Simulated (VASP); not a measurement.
Computed with PBE GGA, VASP's PBE PAW potentials (set 64) (plane waves; VASP).

A VASP calculation is set up with these files.

**KPOINTS**
```
Automatic mesh
0
Gamma
12 12 1
0 0 0
```

### POSCAR
```
Bi2Se3 bilayer
1.0
  4.1885037065   0.0000000000   0.0000000000
 -2.0942518532   3.6273504361   0.0000000000
  0.0000000000   0.0000000000  34.8752319658
Bi Se
4 6
Cart
 -0.0000020942   2.4182348332  10.2350784516
  0.0000000000   0.0000000000  20.4805148471
  0.0000000000   0.0000000000  14.3947171187
  2.0942539475   1.2091156029  24.6401535142
  0.0000000000   0.0000000000   8.5855497301
  2.0942539475   1.2091156029  12.3148977851
 -0.0000020942   2.4182348332  16.0442458402
  2.0942539475   1.2091156029  18.8309861256
 -0.0000020942   2.4182348332  22.5603341807
  0.0000000000   0.0000000000  26.2896822357
```

INCAR:
```
SYSTEM = Bi2Se3 bilayer
PREC = Normal; ENCUT = 400; LREAL = .FALSE.
LASPH = .TRUE.
EDIFF = 1E-5; NELM = 100; NELMIN = 4
ALGO = Normal; LMAXMIX = 4
ISMEAR = 0; SIGMA = 0.05
GGA = PE
IBRION = 2; NSW = 50; ISIF = 4
EDIFFG = -0.03
LWAVE = .TRUE.; LCHARG = .FALSE.
```

POTCAR, in this order: Bi_d Se (PBE.64 set). Program: vasp_std.

The run wrote:

OUTCAR:
```
 ion  position               nearest neighbor table
   1  0.333  0.667  0.293-   5 2.93   5 2.93   5 2.93   6 3.19   6 3.19   6 3.19
   2  0.000  0.000  0.587-   8 2.93   8 2.93   8 2.93   9 3.19   9 3.19   9 3.19
   3  0.000  0.000  0.413-   7 2.93   7 2.93   7 2.93   6 3.19   6 3.19   6 3.19
   4  0.667  0.333  0.707-  10 2.93  10 2.93  10 2.93   9 3.19   9 3.19   9 3.19
   5  0.000  0.000  0.246-   1 2.93   1 2.93   1 2.93
   6  0.667  0.333  0.353-   1 3.19   3 3.19   1 3.19   3 3.19   3 3.19   1 3.19
   7  0.333  0.667  0.460-   3 2.93   3 2.93   3 2.93
   8  0.667  0.333  0.540-   2 2.93   2 2.93   2 2.93
   9  0.333  0.667  0.647-   4 3.19   2 3.19   4 3.19   2 3.19   2 3.19   4 3.19
  10  0.000  0.000  0.754-   4 2.93   4 2.93   4 2.93
  LATTYP: Found a hexagonal cell.
 ALAT       =     4.1885037065
 C/A-ratio  =     8.3264178355
 Subroutine PRICEL returns:
 Original cell was already a primitive cell.
 Subroutine GETGRP returns: Found 12 space group operations
The static configuration has the point symmetry D_3d.
The dynamic configuration has the point symmetry D_3d.
 Subroutine INISYM returns: Found 12 space group operations
 Subroutine IBZKPT returns following result:
 Found     19 irreducible k-points:

 Following reciprocal coordinates:
            Coordinates               Weight
  0.000000  0.000000  0.000000      1.000000
  0.083333  0.000000  0.000000      6.000000
  0.166667  0.000000  0.000000      6.000000
  0.250000  0.000000  0.000000      6.000000
  0.333333  0.000000  0.000000      6.000000
  0.416667  0.000000  0.000000      6.000000
  0.500000  0.000000  0.000000      3.000000
  0.083333  0.083333  0.000000      6.000000
  0.166667  0.083333  0.000000     12.000000
  0.250000  0.083333  0.000000     12.000000
  0.333333  0.083333  0.000000     12.000000
  0.416667  0.083333  0.000000     12.000000
  0.166667  0.166667  0.000000      6.000000
  0.250000  0.166667  0.000000     12.000000
  0.333333  0.166667  0.000000     12.000000
  0.416667  0.166667  0.000000      6.000000
  0.250000  0.250000  0.000000      6.000000
  0.333333  0.250000  0.000000     12.000000
  0.333333  0.333333  0.000000      2.000000
   k-points           NKPTS =     19   k-points in BZ     NKDIM =     19   number of bands    NBANDS=     57
   number of dos      NEDOS =    301   number of ions     NIONS =     10
   total plane-waves  NPLWV =  72000
   dimension x,y,z NGX =    20 NGY =   20 NGZ =  180
   dimension x,y,z NGXF=    40 NGYF=   40 NGZF=  360
   ions per type =               4   6
   PREC   = normal    normal or accurate (medium, high low for compatibility)
   ISTART =      0    job   : 0-new  1-cont  2-samecut
   ICHARG =      2    charge: 1-file 2-atom 10-const
   ISPIN  =      1    spin polarized calculation?
   LNONCOLLINEAR =      F non collinear calculations
   LSORBIT =      F    spin-orbit coupling
   INIWAV =      1    electr: 0-lowe 1-rand  2-diag
   ENCUT  =  400.0 eV  29.40 Ry    5.42 a.u.   6.83  6.83 56.87*2*pi/ulx,y,z
   NELM   =    100;   NELMIN=  4; NELMDL= -5     # of ELM steps
   EDIFF  = 0.1E-04   stopping-criterion for ELM
   LREAL  =      F    real-space projection
   NLSPLINE    = F    spline interpolate recip. space projectors
   LMAXMIX     =    4 max onsite mixed and CHGCAR
   VOSKOWN=      0    Vosko Wilk Nusair interpolation
   EDIFFG = -.3E-01   stopping-criterion for IOM
   NSW    =     50    number of steps for IOM
   NBLOCK =      1;   KBLOCK =     50    inner block; outer block
   IBRION =      2    ionic relax: 0-MD 1-quasi-New 2-CG
   NFREE  =      1    steps in history (QN), initial steepest desc. (CG)
   ISIF   =      4    stress and relaxation
   ISYM   =      2    0-nonsym 1-usesym 2-fastsym
   TEIN   =    0.0    initial temperature
   TEBEG  =    0.0;   TEEND  =   0.0 temperature during run
   SMASS  =  -3.00    Nose mass-parameter (am)
   PSTRESS=    0.0 pullay stress
...
```

OSZICAR:
```
...
DAV:   1    -0.403441598777E+02    0.33278E-02   -0.94584E+00  2401   0.107E+01    0.323E-01
DAV:   2    -0.403693603487E+02   -0.25200E-01   -0.28272E-01  2943   0.275E+00    0.195E-01
DAV:   3    -0.403693889411E+02   -0.28592E-04   -0.67488E-03  2441   0.432E-01    0.127E-01
DAV:   4    -0.403692617929E+02    0.12715E-03   -0.74908E-04  3108   0.138E-01    0.814E-02
DAV:   5    -0.403692070759E+02    0.54717E-04   -0.20325E-04  2464   0.850E-02    0.454E-02
DAV:   6    -0.403692086588E+02   -0.15830E-05   -0.11704E-04  2639   0.717E-02    0.272E-02
DAV:   7    -0.403692158029E+02   -0.71440E-05   -0.35404E-05  2177   0.371E-02
   4 F= -.40369216E+02 E0= -.40369216E+02  d E =-.217199E-01
       N       E                     dE             d eps       ncg     rms          rms(c)
DAV:   1    -0.400956797898E+02    0.27353E+00   -0.85954E+01  2393   0.341E+01    0.106E+00
DAV:   2    -0.403996600005E+02   -0.30398E+00   -0.33124E+00  2960   0.881E+00    0.639E-01
DAV:   3    -0.403987440049E+02    0.91600E-03   -0.57349E-02  2552   0.135E+00    0.400E-01
DAV:   4    -0.403972385131E+02    0.15055E-02   -0.64288E-03  2948   0.425E-01    0.263E-01
DAV:   5    -0.403965473237E+02    0.69119E-03   -0.21778E-03  2466   0.337E-01    0.144E-01
DAV:   6    -0.403965536128E+02   -0.62891E-05   -0.13522E-03  2643   0.256E-01    0.886E-02
DAV:   7    -0.403966308486E+02   -0.77236E-04   -0.37983E-04  2863   0.141E-01    0.578E-02
DAV:   8    -0.403966466263E+02   -0.15778E-04   -0.11123E-04  2421   0.652E-02    0.191E-02
DAV:   9    -0.403966557502E+02   -0.91239E-05   -0.11030E-05  1576   0.248E-02
   5 F= -.40396656E+02 E0= -.40396656E+02  d E =-.491599E-01
       N       E                     dE             d eps       ncg     rms          rms(c)
DAV:   1    -0.404101187602E+02   -0.13472E-01   -0.46497E+00  2183   0.831E+00    0.833E-01
DAV:   2    -0.404213712057E+02   -0.11252E-01   -0.24754E-01  2529   0.280E+00    0.437E-01
DAV:   3    -0.404169925132E+02    0.43787E-02   -0.77789E-03  2903   0.493E-01    0.268E-01
DAV:   4    -0.404149725013E+02    0.20200E-02   -0.46407E-03  3028   0.424E-01    0.851E-02
DAV:   5    -0.404148628989E+02    0.10960E-03   -0.15920E-03  2752   0.288E-01    0.304E-02
DAV:   6    -0.404148805336E+02   -0.17635E-04   -0.43249E-04  2541   0.120E-01    0.256E-02
DAV:   7    -0.404148848595E+02   -0.43259E-05   -0.62474E-05  2323   0.420E-02
   6 F= -.40414885E+02 E0= -.40414885E+02  d E =-.182291E-01
       N       E                     dE             d eps       ncg     rms          rms(c)
DAV:   1    -0.404028758961E+02    0.12005E-01   -0.42398E+01  2191   0.255E+01    0.261E+00
DAV:   2    -0.405091332449E+02   -0.10626E+00   -0.22703E+00  2504   0.836E+00    0.133E+00
DAV:   3    -0.404718806584E+02    0.37253E-01   -0.73707E-02  2862   0.144E+00    0.848E-01
DAV:   4    -0.404523426522E+02    0.19538E-01   -0.43252E-02  2929   0.108E+00    0.263E-01
DAV:   5    -0.404514649629E+02    0.87769E-03   -0.12894E-02  2625   0.734E-01    0.892E-02
DAV:   6    -0.404515339701E+02   -0.69007E-04   -0.34704E-03  2966   0.392E-01    0.798E-02
DAV:   7    -0.404515052468E+02    0.28723E-04   -0.62373E-04  2657   0.132E-01    0.439E-02
DAV:   8    -0.404514784965E+02    0.26750E-04   -0.11091E-04  2216   0.801E-02    0.157E-02
DAV:   9    -0.404515099375E+02   -0.31441E-04   -0.10379E-04  2047   0.473E-02    0.140E-02
DAV:  10    -0.404515570144E+02   -0.47077E-04   -0.22436E-05  1665   0.226E-02    0.881E-03
DAV:  11    -0.404516457500E+02   -0.88736E-04   -0.19260E-05  1685   0.162E-02    0.429E-03
DAV:  12    -0.404517141352E+02   -0.68385E-04   -0.66807E-06  1368   0.107E-02    0.403E-03
DAV:  13    -0.404517824405E+02   -0.68305E-04   -0.64466E-06  1478   0.789E-03    0.262E-03
DAV:  14    -0.404518058206E+02   -0.23380E-04   -0.11306E-06  1234   0.531E-03    0.812E-04
DAV:  15    -0.404518213272E+02   -0.15507E-04   -0.11536E-06  1329   0.371E-03    0.982E-04
DAV:  16    -0.404518253917E+02   -0.40644E-05   -0.33276E-07  1119   0.282E-03
   7 F= -.40451825E+02 E0= -.40451825E+02  d E =-.551696E-01
       N       E                     dE             d eps       ncg     rms          rms(c)
DAV:   1    -0.402104383127E+02    0.24138E+00   -0.17380E+02  2263   0.536E+01    0.576E+00
DAV:   2    -0.406643390045E+02   -0.45390E+00   -0.92836E+00  2400   0.172E+01    0.273E+00
DAV:   3    -0.405290081418E+02    0.13533E+00   -0.33684E-01  2951   0.292E+00    0.183E+00
DAV:   4    -0.404436579019E+02    0.85350E-01   -0.17321E-01  2813   0.204E+00    0.534E-01
DAV:   5    -0.404417385285E+02    0.19194E-02   -0.47535E-02  2621   0.130E+00    0.174E-01
DAV:   6    -0.404417599977E+02   -0.21469E-04   -0.11269E-02  3075   0.636E-01    0.172E-01
DAV:   7    -0.404415241612E+02    0.23584E-03   -0.22300E-03  2536   0.241E-01    0.909E-02
DAV:   8    -0.404412525306E+02    0.27163E-03   -0.49047E-04  2355   0.135E-01    0.251E-02
DAV:   9    -0.404412490133E+02    0.35173E-05   -0.35647E-04  2249   0.899E-02    0.294E-02
DAV:  10    -0.404412902004E+02   -0.41187E-04   -0.64900E-05  2182   0.297E-02    0.213E-02
DAV:  11    -0.404413988533E+02   -0.10865E-03   -0.55381E-05  2064   0.448E-02    0.932E-03
DAV:  12    -0.404415273248E+02   -0.12847E-03   -0.49774E-05  1765   0.273E-02    0.912E-03
DAV:  13    -0.404416271384E+02   -0.99814E-04   -0.78891E-06  1469   0.144E-02    0.679E-03
DAV:  14    -0.404417300906E+02   -0.10295E-03   -0.67142E-06  1507   0.106E-02    0.235E-03
DAV:  15    -0.404417715001E+02   -0.41410E-04   -0.24764E-06  1353   0.698E-03    0.143E-03
DAV:  16    -0.404417978267E+02   -0.26327E-04   -0.10467E-06  1222   0.517E-03    0.127E-03
DAV:  17    -0.404418063251E+02   -0.84985E-05   -0.82591E-07  1319   0.335E-03
   8 F= -.40441806E+02 E0= -.40441806E+02  d E =-.451506E-01
       N       E                     dE             d eps       ncg     rms          rms(c)
DAV:   1    -0.404188005165E+02    0.22997E-01   -0.55877E+01  2192   0.289E+01    0.289E+00
DAV:   2    -0.405386554200E+02   -0.11985E+00   -0.29340E+00  2543   0.997E+00    0.151E+00
DAV:   3    -0.404832851320E+02    0.55370E-01   -0.83707E-02  2674   0.152E+00    0.948E-01
DAV:   4    -0.404593821481E+02    0.23903E-01   -0.59269E-02  2572   0.111E+00    0.247E-01
DAV:   5    -0.404599881968E+02   -0.60605E-03   -0.14656E-02  2810   0.869E-01    0.108E-01
DAV:   6    -0.404602907032E+02   -0.30251E-03   -0.28001E-03  2634   0.300E-01    0.956E-02
DAV:   7    -0.404604739721E+02   -0.18327E-03   -0.46120E-04  2538   0.113E-01    0.595E-02
DAV:   8    -0.404608801151E+02   -0.40614E-03   -0.16880E-04  2206   0.867E-02    0.179E-02
DAV:   9    -0.404610343920E+02   -0.15428E-03   -0.10916E-04  2193   0.872E-02    0.155E-02
DAV:  10    -0.404612666428E+02   -0.23225E-03   -0.85854E-05  1890   0.517E-02    0.882E-03
DAV:  11    -0.404614843804E+02   -0.21774E-03   -0.55516E-05  1771   0.206E-02    0.749E-03
DAV:  12    -0.404615559630E+02   -0.71583E-04   -0.99665E-06  1585   0.105E-02    0.649E-03
DAV:  13    -0.404616179163E+02   -0.61953E-04   -0.92328E-06  1566   0.116E-02    0.148E-03
DAV:  14    -0.404616481023E+02   -0.30186E-04   -0.41250E-06  1480   0.586E-03    0.216E-03
DAV:  15    -0.404616549572E+02   -0.68548E-05   -0.87713E-07  1120   0.404E-03
   9 F= -.40461655E+02 E0= -.40461655E+02  d E =-.649992E-01
       N       E                     dE             d eps       ncg     rms          rms(c)
DAV:   1    -0.404635922417E+02   -0.19441E-02   -0.61804E-01  2329   0.307E+00    0.300E-01
DAV:   2    -0.404637798636E+02   -0.18762E-03   -0.34930E-02  3103   0.111E+00    0.182E-01
DAV:   3    -0.404630092129E+02    0.77065E-03   -0.21306E-03  2756   0.253E-01    0.817E-02
DAV:   4    -0.404628348678E+02    0.17435E-03   -0.56036E-04  2908   0.146E-01    0.270E-02
DAV:   5    -0.404628234684E+02    0.11399E-04   -0.11703E-04  2732   0.776E-02    0.105E-02
DAV:   6    -0.404628233169E+02    0.15149E-06   -0.14299E-05  1675   0.505E-02
  10 F= -.40462823E+02 E0= -.40462823E+02  d E =-.116836E-02
```

### OUTCAR
```
------------------------ aborting loop because EDIFF is reached ----------------------------------------
  FORCE on cell =-STRESS in cart. coord.  units (eV):
  Direction    XX          YY          ZZ          XY          YZ          ZX
  --------------------------------------------------------------------------------------
  Total        0.0154728      0.0154728      0.1988563      0.0000000      0.0000000     -0.0000000
  in kB        0.0467858      0.0467858      0.6012906      0.0000000      0.0000000     -0.0000000
  external PRESSURE =       0.2316207 kB  Pullay stress =       0.0000000 kB
  volume of cell :      529.87
      direct lattice vectors                 reciprocal lattice vectors
     4.188444099 -0.000000000  0.000000000     0.238752142  0.137843616 -0.000000000
    -2.094222049  3.627298934 -0.000000000     0.000000000  0.275687231  0.000000000
     0.000000000 -0.000000000 34.876223474    -0.000000000 -0.000000000  0.028672829
 POSITION                                       TOTAL-FORCE (eV/Angst)
 -----------------------------------------------------------------------------------
     -0.00000      2.41820     10.35690        -0.000000      0.000000     -0.012797
      0.00000     -0.00000     20.62609        -0.000000      0.000000     -0.009092
      0.00000     -0.00000     14.25014         0.000000     -0.000000      0.009092
      2.09422      1.20910     24.51932         0.000000     -0.000000      0.012797
      0.00000     -0.00000      8.79675        -0.000000      0.000000     -0.008331
      2.09422      1.20910     12.30490         0.000000     -0.000000     -0.004004
     -0.00000      2.41820     15.81398         0.000000     -0.000000      0.005443
      2.09422      1.20910     19.06224        -0.000000      0.000000     -0.005443
     -0.00000      2.41820     22.57132         0.000000      0.000000      0.004004
      0.00000     -0.00000     26.07948         0.000000     -0.000000      0.008331
 -----------------------------------------------------------------------------------
    total drift:                                0.000000      0.000000      0.000000
  FREE ENERGIE OF THE ION-ELECTRON SYSTEM (eV)
  ---------------------------------------------------
  free  energy   TOTEN  =       -40.4628233169 eV

  energy  without entropy=      -40.4628233169  energy(sigma->0) =      -40.46282332

 reached required accuracy - stopping structural energy minimisation
```
(Selected blocks of OUTCAR.)

**CONTCAR**
```
Bi2Se3 bilayer
   1.00000000000000
     4.1884440985110496   -0.0000000000195261    0.0000000000000000
    -2.0942220492224357    3.6272989341927517   -0.0000000000000000
     0.0000000000000001   -0.0000000000000001   34.8762234741553598
  Bi              Se
     4     6
Direct
     0.3333330000000032    0.6666669999999968    0.2969617606659656
     0.0000000000000000    0.0000000000000000    0.5914082590302074
     0.0000000000000000    0.0000000000000000    0.4085917409697927
     0.6666669999999968    0.3333330000000032    0.7030382393340344
     0.0000000000000000    0.0000000000000000    0.2522275858447774
     0.6666669999999968    0.3333330000000032    0.3528163237938973
     0.3333330000000032    0.6666669999999968    0.4534316105491984
     0.6666669999999968    0.3333330000000032    0.5465683894508016
     0.3333330000000032    0.6666669999999968    0.6471836762061026
     0.0000000000000000    0.0000000000000000    0.7477724141552227
```

The cell is a sheet with vacuum, built from Bi2Se3 (tetradymite).
